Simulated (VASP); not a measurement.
All values below come from PBEsol GGA, VASP's PBE PAW potentials (set 64) (plane waves; VASP 6.6.1).

VASP ran on this input.

**INCAR**
```
! general
SYSTEM  = GdSi2
PREC    = Accurate
ENCUT   = 300
LREAL   = .FALSE.
LASPH   = .TRUE.

! electronic loop
EDIFF   = 1E-6
NELM    = 100
ALGO    = Normal
LMAXMIX = 6

! smearing
ISMEAR  = -1
SIGMA   = 0.136

! functional
GGA     = PS

! spin
ISPIN   = 2

! ions
ISIF    = 2

! output
LWAVE   = .FALSE.
LCHARG  = .FALSE.
LORBIT  = 11
```

File POSCAR:
```
GdSi2
1
    2.8602800000    -2.8649500000     0.0000000000
    2.8602800000     2.8649500000     0.0000000000
   -2.8164070000     0.0000000000     7.1141200000
Gd Si
2 4
Direct
  0.3749700000   0.6250300000   0.2500000000
  0.6250300000   0.3749700000   0.7500000000
  0.2085500000   0.9582700000   0.9159300000
  0.7914500000   0.0417300000   0.0840700000
  0.0417300000   0.7914500000   0.5840700000
  0.9582700000   0.2085500000   0.4159300000
```

KPOINTS:
```
Automatic mesh
0
Gamma
5 5 3
0 0 0
```

POTCAR, in this order: Gd Si (PBE.64 set). Program: vasp_std. The INCAR's line for the spin-polarised start is left out here.

The resulting files:

**OSZICAR**
```
       N       E                     dE             d eps       ncg     rms          rms(c)
DAV:   1     0.326103974224E+03    0.32610E+03   -0.13695E+04  4476   0.209E+03
DAV:   2     0.262600215495E+02   -0.29984E+03   -0.26292E+03  4546   0.297E+02
DAV:   3    -0.376133899231E+02   -0.63873E+02   -0.62251E+02  4320   0.134E+02
DAV:   4    -0.471435415167E+02   -0.95302E+01   -0.94675E+01  7192   0.438E+01
DAV:   5    -0.476695867251E+02   -0.52605E+00   -0.52493E+00  5746   0.118E+01    0.531E+01
DAV:   6    -0.610255270589E+02   -0.13356E+02   -0.55619E+01  4984   0.112E+02    0.152E+02
DAV:   7    -0.506022765834E+02    0.10423E+02   -0.33060E+01  4720   0.603E+01    0.598E+01
DAV:   8    -0.539805109315E+02   -0.33782E+01   -0.10419E+01  4556   0.461E+01    0.899E+01
DAV:   9    -0.960743541215E+02   -0.42094E+02   -0.51880E+01  4898   0.714E+01    0.234E+02
DAV:  10    -0.815181323985E+02    0.14556E+02   -0.39272E+00  5788   0.160E+01    0.170E+02
DAV:  11    -0.508193350901E+02    0.30699E+02   -0.14792E+02  4726   0.113E+02    0.379E+01
DAV:  12    -0.524742551832E+02   -0.16549E+01   -0.10904E+01  6132   0.169E+01    0.739E+01
DAV:  13    -0.528238128396E+02   -0.34956E+00   -0.64401E-01  6600   0.736E+00    0.553E+01
DAV:  14    -0.537011328363E+02   -0.87732E+00   -0.55086E-01  5902   0.118E+01    0.406E+01
DAV:  15    -0.540448771363E+02   -0.34374E+00   -0.53370E-01  6320   0.799E+00    0.342E+01
DAV:  16    -0.520943782842E+02    0.19505E+01   -0.79708E-01  5154   0.139E+01    0.342E+01
DAV:  17    -0.518702444380E+02    0.22413E+00   -0.35568E-01  6494   0.732E+00    0.306E+01
DAV:  18    -0.519584645237E+02   -0.88220E-01   -0.92583E-02  5828   0.118E+00    0.292E+01
DAV:  19    -0.519877428649E+02   -0.29278E-01   -0.62335E-03  7048   0.347E-01    0.292E+01
DAV:  20    -0.521378948660E+02   -0.15015E+00   -0.11666E-02  5160   0.183E+00    0.259E+01
DAV:  21    -0.520145281919E+02    0.12337E+00   -0.12299E-01  5164   0.620E+00    0.223E+01
DAV:  22    -0.519516054183E+02    0.62923E-01   -0.38664E-02  6626   0.176E+00    0.210E+01
DAV:  23    -0.519618438392E+02   -0.10238E-01   -0.13693E-02  5840   0.444E-01    0.217E+01
DAV:  24    -0.519403971640E+02    0.21447E-01   -0.80665E-04  6240   0.292E-01    0.219E+01
DAV:  25    -0.519549830344E+02   -0.14586E-01   -0.48529E-04  5510   0.415E-01    0.221E+01
DAV:  26    -0.517021168615E+02    0.25287E+00   -0.12342E-01  5176   0.703E+00    0.190E+01
DAV:  27    -0.514722762163E+02    0.22984E+00   -0.18015E-01  5880   0.767E+00    0.149E+01
DAV:  28    -0.514269025483E+02    0.45374E-01   -0.89318E-02  6520   0.183E+00    0.139E+01
DAV:  29    -0.514197072496E+02    0.71953E-02   -0.24093E-02  6360   0.476E-01    0.146E+01
DAV:  30    -0.514267930030E+02   -0.70858E-02   -0.17755E-03  5786   0.331E-01    0.150E+01
DAV:  31    -0.514324150156E+02   -0.56220E-02   -0.15436E-04  5720   0.217E-01    0.151E+01
DAV:  32    -0.514359419197E+02   -0.35269E-02   -0.14690E-04  5888   0.191E-01    0.153E+01
DAV:  33    -0.514345697583E+02    0.13722E-02   -0.16010E-04  5666   0.657E-02    0.153E+01
DAV:  34    -0.514010096632E+02    0.33560E-01   -0.42650E-03  4814   0.134E+00    0.146E+01
DAV:  35    -0.513441736336E+02    0.56836E-01   -0.11388E-02  5144   0.213E+00    0.135E+01
DAV:  36    -0.512849118282E+02    0.59262E-01   -0.15006E-02  5258   0.228E+00    0.122E+01
DAV:  37    -0.511744823890E+02    0.11043E+00   -0.71768E-02  4758   0.549E+00    0.932E+00
DAV:  38    -0.510979534634E+02    0.76529E-01   -0.94606E-02  5570   0.529E+00    0.546E+00
DAV:  39    -0.510974626931E+02    0.49077E-03   -0.66739E-02  6104   0.897E-01    0.500E+00
DAV:  40    -0.510778773938E+02    0.19585E-01   -0.14205E-02  5262   0.236E+00    0.404E+00
DAV:  41    -0.510687574906E+02    0.91199E-02   -0.10665E-02  5704   0.172E+00    0.276E+00
DAV:  42    -0.510681141381E+02    0.64335E-03   -0.79440E-03  6534   0.341E-01    0.251E+00
DAV:  43    -0.510684273138E+02   -0.31318E-03   -0.90918E-04  5766   0.200E-01    0.277E+00
DAV:  44    -0.510664779507E+02    0.19494E-02   -0.10598E-03  4596   0.694E-01    0.227E+00
DAV:  45    -0.510658454048E+02    0.63255E-03   -0.34310E-04  6194   0.245E-01    0.192E+00
DAV:  46    -0.510658836946E+02   -0.38290E-04   -0.99684E-05  5652   0.136E-01    0.197E+00
DAV:  47    -0.510649155231E+02    0.96817E-03   -0.12778E-03  4696   0.783E-01    0.147E+00
DAV:  48    -0.510648227008E+02    0.92822E-04   -0.57387E-04  6258   0.272E-01    0.111E+00
DAV:  49    -0.510648536606E+02   -0.30960E-04   -0.23297E-04  5614   0.107E-01    0.117E+00
DAV:  50    -0.510648552501E+02   -0.15895E-05   -0.41694E-05  5688   0.790E-02    0.102E+00
DAV:  51    -0.510653499930E+02   -0.49474E-03   -0.14539E-03  4638   0.830E-01    0.681E-01
DAV:  52    -0.510653366196E+02    0.13373E-04   -0.48471E-04  6192   0.897E-02    0.419E-01
DAV:  53    -0.510651969689E+02    0.13965E-03   -0.27579E-05  5336   0.867E-02    0.269E-01
DAV:  54    -0.510649175498E+02    0.27942E-03   -0.20777E-04  4820   0.310E-01    0.222E-01
DAV:  55    -0.510648574667E+02    0.60083E-04   -0.16496E-04  5866   0.208E-01    0.250E-01
DAV:  56    -0.510648576217E+02   -0.15497E-06   -0.10245E-04  5854   0.622E-02    0.270E-01
DAV:  57    -0.510648611690E+02   -0.35473E-05   -0.23058E-05  4982   0.576E-02    0.126E-01
DAV:  58    -0.510648613274E+02   -0.15844E-06   -0.25728E-06  3654   0.149E-02
   1 F= -.51064861E+02 E0= -.50946520E+02  d E =-.236683E+00  mag=    13.6380
```

OUTCAR:
```
------------------------ aborting loop because EDIFF is reached ----------------------------------------
  FORCE on cell =-STRESS in cart. coord.  units (eV):
  Direction    XX          YY          ZZ          XY          YZ          ZX
  --------------------------------------------------------------------------------------
  Total       -1.5540857     -1.7074747     -2.0892867      0.0000000      0.0000000     -0.1629608
  in kB      -21.3554521    -23.4632447    -28.7099114      0.0000000      0.0000000     -2.2393241
  external PRESSURE =     -24.5095361 kB  Pullay stress =       0.0000000 kB
  volume of cell :      116.59
      direct lattice vectors                 reciprocal lattice vectors
     2.860280000 -2.864950000  0.000000000     0.174808061 -0.174523116  0.069204715
     2.860280000  2.864950000  0.000000000     0.174808061  0.174523116  0.069204715
    -2.816407000  0.000000000  7.114120000     0.000000000  0.000000000  0.140565523
 POSITION                                       TOTAL-FORCE (eV/Angst)
 -----------------------------------------------------------------------------------
      2.15618      0.71641      1.77853        -0.000000      0.019981     -0.000000
      0.74797     -0.71641      5.33559        -0.000000     -0.019981      0.000000
      0.75780      2.14791      6.51604        -0.016237      0.032029      0.000977
      2.14635     -2.14791      0.59808         0.016237     -0.032029     -0.000977
      0.73815      2.14791      4.15514         0.016237      0.032029     -0.000977
      2.16600     -2.14791      2.95898        -0.016237     -0.032029      0.000977
 -----------------------------------------------------------------------------------
    total drift:                               -0.000000     -0.000000      0.000000
  FREE ENERGIE OF THE ION-ELECTRON SYSTEM (eV)
  ---------------------------------------------------
  free  energy   TOTEN  =       -51.0648613274 eV

  energy  without entropy=      -50.8281787786  energy(sigma->0) =      -50.94652005

 total charge

# of ion       s       p       d       f       tot
--------------------------------------------------
    1        2.014   5.565   0.564   7.077  15.220
    2        2.014   5.565   0.564   7.077  15.220
    3        0.762   0.912   0.000   0.000   1.674
    4        0.762   0.912   0.000   0.000   1.674
    5        0.762   0.912   0.000   0.000   1.674
    6        0.762   0.912   0.000   0.000   1.674
--------------------------------------------------
tot          7.074  14.779   1.129  14.154  37.136

 magnetization (x)

# of ion       s       p       d       f       tot
--------------------------------------------------
    1       -0.006  -0.062   0.070   6.703   6.706
    2       -0.006  -0.062   0.070   6.703   6.706
    3       -0.006  -0.018   0.000   0.000  -0.024
    4       -0.006  -0.018   0.000   0.000  -0.024
    5       -0.006  -0.018   0.000   0.000  -0.024
    6       -0.006  -0.018   0.000   0.000  -0.024
--------------------------------------------------
tot         -0.034  -0.198   0.141  13.406  13.316
```
(Selected blocks of OUTCAR.)

**OUTCAR**
```
 val. band max:        6.6411930036   @ k =   0.4000   0.2000   0.0000

 cond. band min:       6.6670375943   @ k =   0.4000   0.4000   0.3333


 Fermi energy:         6.6493492069

 spin component 1

 k-point     1 :       0.0000    0.0000    0.0000
  band No.  band energies     occupation
      1     -38.1581      1.00000
      2     -38.1496      1.00000
      3     -15.7747      1.00000
      4     -15.5872      1.00000
      5     -15.5857      1.00000
      6     -15.5804      1.00000
      7     -15.5787      1.00000
      8     -15.5629      1.00000
      9      -5.3314      1.00000
     10      -2.9510      1.00000
     11      -2.0017      1.00000
     12       2.2733      1.00000
     13       2.2751      1.00000
     14       2.3252      1.00000
     15       2.3433      1.00000
     16       2.3613      1.00000
     17       2.3649      1.00000
     18       2.3657      1.00000
     19       2.3968      1.00000
     20       2.3981      1.00000
     21       2.4050      1.00000
     22       2.4067      1.00000
     23       2.4167      1.00000
     24       2.4352      1.00000
     25       2.4473      1.00000
     26       3.3217      1.00000
     27       3.3310      1.00000
     28       3.3895      1.00000
     29       4.2337      1.00000
     30       4.4193      1.00000
     31       4.4254      1.00000
     32       5.5281      0.99974
     33       6.2249      0.95776
     34       6.4738      0.78431
     35       7.7134      0.00040
     36       8.1850      0.00001
     37       8.6872      0.00000
     38       8.6925      0.00000

 k-point     2 :       0.2000    0.0000   -0.0000
  band No.  band energies     occupation
      1     -38.1557      1.00000
      2     -38.1485      1.00000
      3     -15.7517      1.00000
      4     -15.6542      1.00000
      5     -15.6366      1.00000
      6     -15.5834      1.00000
      7     -15.5697      1.00000
      8     -15.5655      1.00000
...
```

At this cut-off the stress carries a Pulay error, which pulls relaxed volumes low. The run started ferromagnetic, with 7 μB on each Gd, and stayed so. No antiferromagnetic order was tried, so this need not be the magnetic ground state. The result is a metal: the band edges printed above are only the levels nearest the Fermi energy on this mesh, not a gap.

The structure comes from a computed database's GdSi2 entry; how it stands against other phases isn't given here. The cell was not relaxed at this level. The k-mesh is coarse (spacing up to 0.32 per Å, 2π included), so the numbers may not be converged in it.
